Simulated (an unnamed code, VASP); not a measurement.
## Ti2CS2 (Ti2CS2 MXene, 1 layer): VASP beside the unnamed code

One calculation is typed for both programs; each brings its own data sets. How far apart do they land? Of the first pair: The structure shown is the start of the unnamed-code relaxation below; VASP solves that cell, so the two are compared at the walk's first step.

Calculated with the unnamed code; plane waves, with VASP 6.6.1 beside it; PBE.

## (1) Starting point

The cell holds 5 atoms: 2 S, 2 Ti and 1 C. Cell: a = 3.100 Å, b = 3.100 Å, c = 22.908 Å, α = 90.0°, β = 90.0°, γ = 120.0°. Vacuum lies along c.

## (2) the unnamed code: relaxation, PBE

The unnamed code runs on its default PAW (the set named soft_2) files.

The two programs are compared at the cell with which this relaxation starts, whose forces are those of its first step.

input.yaml

```yaml
crystal:
  lattice:
    - [3.10024, 0.0, 0.0]
    - [-1.55012, 2.6848865978, 0.0]
    - [0.0, 0.0, 22.9084920166]
  atoms:
    - { symbol: S, position: [0.3333333333, 0.6666666667, 0.3710414458] }
    - { symbol: Ti, position: [0.6666666667, 0.3333333333, 0.4466018057] }
    - { symbol: C, position: [0.0, 0.0, 0.5] }
    - { symbol: Ti, position: [0.3333333333, 0.6666666667, 0.5533981943] }
    - { symbol: S, position: [0.6666666667, 0.3333333333, 0.6289585542] }
kpoints:
  mp_grid: { grid: [12, 12, 1] }
hamiltonian:
  xc: pbe
scf:
  occupations: { method: fermi_dirac, width: 0.05 }
  convergence: { dr2_threshold: 1.0e-08 }
efield:
  axis: 3
  dipole_correction: true
  ramp_position: 0.97
  ramp_width: 0.04
relax:
  f_tol: 0.01
  cell: { fix: [c, alpha, beta] }
output:
  write_potential: true
  write_density: true
  volumetric_format: npy
```

Launch:

```console
> dft run input.yaml --threads 4 --pin off --max-ram 8192MiB --backend cpu --events-out ev --progress --plain --runs-dir out
```

Numbers of over 12 decimals in the logs are rounded to 6 here.

What it wrote:

```text
Warning: relax.cell: scf.convergence.dr2_threshold = 1e-8 eV is looser than the 5e-10 eV advised for a relaxation that steers and ends on the stress (1e-10 eV for each atom of the cell: 5). What an SCF threshold leaves in a stress goes as its square root, and in the free energy as the threshold itself, and one threshold admits the most on a small cell: [figures from the program's tests cut] Set scf.convergence.dr2_threshold to 5e-10 eV or tighter. The threshold is an SCF's pass mark: one that does not reach it within its budget of iterations ends unconverged, or closes short of it on a stop that the run arms, and scf.convergence.dr2_threshold's page says what that costs each kind of run
Engine: dft, aarch64-unknown-linux-gnu
Pseudopotentials: kind: paw
Pseudopotential: S, paw, valence charge 6, recommended cutoff 420 eV (normal), S.paw
Pseudopotential: Ti, paw, valence charge 12, recommended cutoff 420 eV (normal), Ti.paw
Pseudopotential: C, paw, valence charge 4, recommended cutoff 420 eV (normal), C.paw
Functional definition: PBE
  parameter kappa = 0.804
  parameter beta = 0.066725
  exchange = pbe_x(kappa = kappa, mu = beta*pi^2/3)
  correlation = pbe_c(beta = beta)
Crystal: 5 atoms, lattice volume = 190.686 Å³
Basis set: ecut = 420 eV, 3713 PW (Γ), exchange–correlation on 48×48×320 points (8 copies of the dense FFT grid, shifted against one another)
Bands: 25, of which v1, the nominal top of the filled ones, is band 20 counted from 1 (19 counted from 0)
Symmetry: 6 space group operations
k-points: 19 of 144 (time reversal used)
Non-local potential: S, projectors of the file, l = 0: 2, l = 1: 2, l = 2: 2
Non-local potential: Ti, projectors of the file, l = 0: 3, l = 1: 2, l = 2: 3, l = 3: 1
Non-local potential: C, projectors of the file, l = 0: 2, l = 1: 2, l = 2: 1
PAW form: soft (Blöchl's): semilocal exchange-correlation on the pseudo side does not see the compensation charge
PAW one-centre angular grid: S, 110 points (default); XC on 64 Gauss nodes
PAW one-centre angular grid: Ti, 590 points (default); XC on 64 Gauss nodes
PAW one-centre angular grid: C, 110 points (default); XC on 64 Gauss nodes
Initial density: superposition of atomic densities (neutral atoms: chi_scale 0, normalization atom), corrected by the library's trained network
Initial wavefunctions: pseudopotential atomic-orbital guess
Functional: x = pbe(κ = 0.804, μ = 0.219515), c = pbe(β = 0.066725)
SCF iter   1: F=—  HF=-7059.337042 eV  |F-HF|=—  |Δ(HF+E_count)|=         —  Δρ=3.65e-3  dr2=6.16e-2  ethr=1.77e-3  p=0.000 e·Å  D=2.13e-4 V/Å  ΔV_dip=-0.00 eV  dr2_dipole=2.30e-6  V_vac-E_F(+/−)=6.01/6.02 eV  ⟨swp⟩=7.2  Hψ=2448  notcnv=0
efield: sawtooth ramp at fractional position 0.9700 (set: `efield.ramp_position`, or a place that a band, a saddle search or an elastic batch's reference lends), width 0.0400; the density the first Hamiltonian is built on has a dipole p = 0.000 e·Å; the dipole correction subtracts the counter field D = 2.13e-4 V/Å, which shifts the + side's vacuum level by -0.00 eV against the − side's; the planar-averaged density in the ramp window peaks in size at 3.2e-5 e/Å³
preconditioner: auto → LDOS  [metal: Δε(μ)=0.078 eV  Ē_g=6.772 eV  σ=0.050 eV  W_gap=0.36  n_scr=14 (ndim 8)  ℏωp=13.2 eV  f_vac=0.591  D(μ)=1.91/eV (n_scr^D=8)  β→1.0]
SCF iter   2: F=—  HF=-7059.335799 eV  |F-HF|=—  |Δ(HF+E_count)|=   1.24e-3  Δρ=3.48e-3  dr2=4.66e-2  ethr=1.54e-4  p=-0.000 e·Å  D=-8.35e-5 V/Å  ΔV_dip=0.00 eV  dr2_dipole=1.02e-6  V_vac-E_F(+/−)=5.78/5.78 eV  ⟨swp⟩=2.8  Hψ=970  notcnv=0  defer=1
SCF iter   3: F=—  HF=-7059.328425 eV  |F-HF|=—  |Δ(HF+E_count)|=   7.37e-3  Δρ=7.40e-4  dr2=2.23e-3  ethr=1.16e-4  p=0.000 e·Å  D=1.09e-5 V/Å  ΔV_dip=-0.00 eV  dr2_dipole=7.73e-11  V_vac-E_F(+/−)=5.92/5.92 eV  ⟨swp⟩=2.1  Hψ=760  notcnv=0  defer=1
SCF iter   4: F=—  HF=-7059.328136 eV  |F-HF|=—  |Δ(HF+E_count)|=   2.89e-4  Δρ=1.29e-4  dr2=5.48e-5  ethr=5.57e-6  p=0.000 e·Å  D=1.06e-5 V/Å  ΔV_dip=-0.00 eV  dr2_dipole=1.09e-9  V_vac-E_F(+/−)=5.89/5.89 eV  ⟨swp⟩=3.0  Hψ=804  notcnv=0  defer=1
SCF iter   5: F=—  HF=-7059.328132 eV  |F-HF|=—  |Δ(HF+E_count)|=   3.82e-6  Δρ=2.97e-5  dr2=1.39e-6  ethr=1.37e-7  p=0.000 e·Å  D=2.50e-6 V/Å  ΔV_dip=-0.00 eV  dr2_dipole=8.67e-10  V_vac-E_F(+/−)=5.89/5.89 eV  ⟨swp⟩=2.4  Hψ=809  notcnv=0  defer=1
SCF iter   6: F=—  HF=-7059.328166 eV  |F-HF|=—  |Δ(HF+E_count)|=   3.39e-5  Δρ=6.87e-6  dr2=8.91e-8  ethr=3.49e-9  p=0.000 e·Å  D=1.60e-6 V/Å  ΔV_dip=-0.00 eV  dr2_dipole=5.69e-11  V_vac-E_F(+/−)=5.89/5.89 eV  ⟨swp⟩=2.8  Hψ=954  notcnv=0  defer=1
[...]
relax step   5: F+E_penalty+E_count = -7059.66577240 eV  Δ(F+E_penalty+E_count) = -1.028e-4 eV  max|allowed force component| = 5.398e-3 eV/Å  Δτ_max = 0.0016 Å  P = -0.009 GPa  Ω = 202.830 Å³  energy of the carried Pulay correction = -2.228e-3 eV  fix = [c, alpha, beta]  reactions: c -0.017 GPa  (7 SCF iters, accepted)
Initial wavefunctions: pseudopotential atomic-orbital guess (no wavefunctions were taken with the density)
iter 1 solved again at ethr=2.41e-7 eV; its pass at ethr=3.10e-3 eV (dr2=9.64e-5 eV) is discarded
SCF iter   1: F=—  HF=-7059.667717 eV  |F-HF|=—  |Δ(HF+E_count)|=         —  Δρ=1.74e-4  dr2=5.64e-6  ethr=2.41e-7  p=0.000 e·Å  D=2.07e-6 V/Å  ΔV_dip=-0.00 eV  dr2_dipole=9.31e-15  V_vac-E_F(+/−)=6.16/6.16 eV  ⟨swp⟩=4.1  Hψ=3982  notcnv=0
efield: sawtooth ramp at fractional position 0.9700 (set: `efield.ramp_position`, or a place that a band, a saddle search or an elastic batch's reference lends), width 0.0400; the density the first Hamiltonian is built on has a dipole p = 0.000 e·Å; the dipole correction subtracts the counter field D = 2.07e-6 V/Å, which shifts the + side's vacuum level by -0.00 eV against the − side's; the planar-averaged density in the ramp window peaks in size at 4.4e-6 e/Å³
preconditioner: auto → LDOS  [insulator: Δε(μ)=0.205 eV  Ē_g=6.776 eV  σ=0.050 eV  W_gap=0.77  n_scr=14 (ndim 8)  ℏωp=12.8 eV  f_vac=0.611  D(μ)=0.61/eV (n_scr^D=4)  ε∞_Penn≈4.6  β→1.0]
SCF iter   2: F=—  HF=-7059.668778 eV  |F-HF|=—  |Δ(HF+E_count)|=   1.06e-3  Δρ=6.08e-5  dr2=1.14e-5  ethr=1.41e-8  p=0.000 e·Å  D=2.29e-6 V/Å  ΔV_dip=-0.00 eV  dr2_dipole=1.51e-12  V_vac-E_F(+/−)=6.16/6.16 eV  ⟨swp⟩=3.3  Hψ=911  notcnv=0
SCF iter   3: F=—  HF=-7059.668777 eV  |F-HF|=—  |Δ(HF+E_count)|=   1.34e-6  Δρ=3.47e-5  dr2=3.66e-6  ethr=1.41e-8  p=0.000 e·Å  D=1.89e-6 V/Å  ΔV_dip=-0.00 eV  dr2_dipole=1.16e-12  V_vac-E_F(+/−)=6.16/6.16 eV  ⟨swp⟩=2.0  Hψ=667  notcnv=0
SCF iter   4: F=—  HF=-7059.668776 eV  |F-HF|=—  |Δ(HF+E_count)|=   7.78e-7  Δρ=9.25e-6  dr2=5.83e-7  ethr=9.16e-9  p=0.000 e·Å  D=2.10e-6 V/Å  ΔV_dip=-0.00 eV  dr2_dipole=3.07e-13  V_vac-E_F(+/−)=6.16/6.16 eV  ⟨swp⟩=2.0  Hψ=626  notcnv=0
SCF iter   5: F=-7059.668776 eV  HF=-7059.668776 eV  |F-HF|=5.40e-8  |Δ(HF+E_count)|=   1.31e-7  Δρ=1.69e-6  dr2=7.92e-9  ethr=2.50e-11  p=0.000 e·Å  D=2.04e-6 V/Å  ΔV_dip=-0.00 eV  dr2_dipole=4.90e-15  V_vac-E_F(+/−)=6.16/6.16 eV  ⟨swp⟩=10.6  Hψ=3983  notcnv=0
SCF 6 converged in 5 iterations: F = -7059.668776 eV  dr2 = 7.92e-9
relax step   6: F+E_penalty+E_count = -7059.66877615 eV  Δ(F+E_penalty+E_count) = -3.004e-3 eV  max|allowed force component| = 5.361e-3 eV/Å  Δτ_max = 0.0000 Å  P = +0.010 GPa  Ω = 202.830 Å³  fix = [c, alpha, beta]  reactions: c -0.009 GPa  stress off target by 1.93e-2 GPa on what of the cell is left free  SCF on the basis re-selected at this cell (its energy is not comparable with the rows above)  (5 SCF iters)
basis re-selected at this cell: Δ(F+E_penalty+E_count) = -3.004e-3 eV, ΔP = +0.019 GPa vs the last step (what re-selecting the basis moved, of the pressure what is left beyond the Pulay correction that the steps carried, after the strain that the cell walked since its last selection, with what the two solves' SCF thresholds leave and, on support functions, any second-order correction that the steps lacked; it is no m [...]
WARN: The input density's exchange-correlation potential varies sharply where the density is thin. Do not read a vacuum level from v_tot or v_xc, or from such a field of the output density. On a cell that repeats whose density bears no net charge and no dipole along the vacuum's axis use v_es (v_loc + v_h of the components); under efield.dipole_correction with no amplitude use v_es + v_field, which holds any external [...]
SCF converged after 5 iterations
Free energy (F): -7059.668776 eV
Harris-Foulkes:  -7059.668776 eV  (|F-HF|=5.40e-8)
Internal energy: -7059.662907 eV  (E = F + TS)
E sigma→0 (E₀):  -7059.665841 eV
Entropy (-TS):   -0.005869 eV (-1.174 meV/atom)
Fermi energy:    -0.251842 eV
Dipole field:    D = 0.000002 V/Å  (p = 0.000002 e·Å, saw-weighted, corrected)
Work function:   Φ+ = 6.1640 eV   Φ− = 6.1640 eV
Levels:          The Fermi level and band energies are counted from a zero that moves with the ramp; work functions are not
--- Per-component energies (eV) ---
  E_band       = -745.094225
  E_kinetic    = 846.751060
  E_local      = -34487.999195  (includes V_loc(G=0)·N_el)
  E_nonlocal   = 95.056166
  E_hartree    = 16818.280278
  E_xc         = -439.555500
  E_vxc        = -481.486368  (∫ρ·V_xc dr)
  E_paw        = -3392.160065  (= ΣΔE_a)
  E_vpaw       = -353.981692  (= ΣTr[D̂ρ^β])
  E_aug_tail   = 0.000267  (compensation charges beyond the density's cutoff)
  E_efield     = 0.000000  (sawtooth field / dipole correction)
  E_vefield    = -0.000018  (∫n·V_field dr)
  E_ewald      = 13499.964083
  E_smearing   = -0.005869  (= −TS)
  E_closure    = -0.000000  (closes the sum)
  Σ components = -7059.668776   (vs F -7059.668776, Δ=0.00e0)
--- Forces (eV/Å), atoms counted from 1 ---
  atom   1  S     -0.00000000     0.00000000     0.00448526
  atom   2  Ti     0.00000000     0.00000000    -0.00536076
  atom   3  C      0.00000000     0.00000000    -0.00000371
  atom   4  Ti     0.00000000     0.00000000     0.00535691
  atom   5  S      0.00000000    -0.00000000    -0.00447770
  max |Σ_I F_I| component: 3.84e-9 eV/Å
--- Stress (GPa, compression-positive) ---
        0.019327       0.000000      -0.000000
       -0.000000       0.019327      -0.000000
       -0.000000      -0.000000      -0.008988
  P = ⅓ Tr σ = 0.0099 GPa (0.099 kbar)
--- Band table (eV; the first three rows and the last of 19) ---
  k-point 0: bands = [... 16 lower, -1.0017, -0.9355, 0.6194, 0.6194, 0.8471, 0.9170, 0.9170, 1.8141, ... 1 higher]
  k-point 1: bands = [... 16 lower, -1.0194, -0.6496, -0.1371, 0.1382, 0.6826, 1.2508, 1.3409, 1.8535, ... 1 higher]
  k-point 2: bands = [... 16 lower, -1.3935, -1.1143, -0.6957, -0.3421, 0.3643, 1.3936, 1.5669, 2.0389, ... 1 higher]
  k-point 18: bands = [... 16 lower, -2.9947, -2.3652, -2.3137, -2.3137, 1.6953, 1.8768, 1.8768, 2.5926, ... 1 higher]
--- Relaxed structure (5 steps of the walk, 5 accepted, 1 SCFs on fresh bases) ---
  F+E_penalty+E_count = -7059.66877615 eV   max|allowed force component| = 5.361e-3 eV/Å   (the final SCF, on the basis selected at the relaxed cell)
  cell:  # Å, volume = 202.8304 Å³
    - [3.197444, 3.597276647605853e-18, 0]
    - [-1.598722, 2.769068, 0]
    - [0, 0, 22.9084920166]
  atoms:
    - { symbol: S, position: [0.333333, 0.666667, 0.379583] }
    - { symbol: Ti, position: [0.666667, 0.333333, 0.446925] }
    - { symbol: C, position: [0, 0, 0.500000] }
    - { symbol: Ti, position: [0.333333, 0.666667, 0.553076] }
    - { symbol: S, position: [0.666667, 0.333333, 0.620417] }
```

Wall time 12 s (4 threads of Arm Neoverse V2, shared host); peak memory 0.52 GiB.

(Part 1 of 2 ends here.)

[Lines on the potential files, build, host, timing and source positions are cut from VASP's logs without a mark.]

[Logs are printed without paths, hosts, clocks, repeated set-up lines and the standing remarks that a program may print on its own settings, such as how far it seeks lower states.]

[Hosts, paths, dates, database ids (printed as entryN), source tags and the programs' standing remarks are cut or masked in the printed files.]

[VASP runs that did not converge can be left out without a line of their own.]
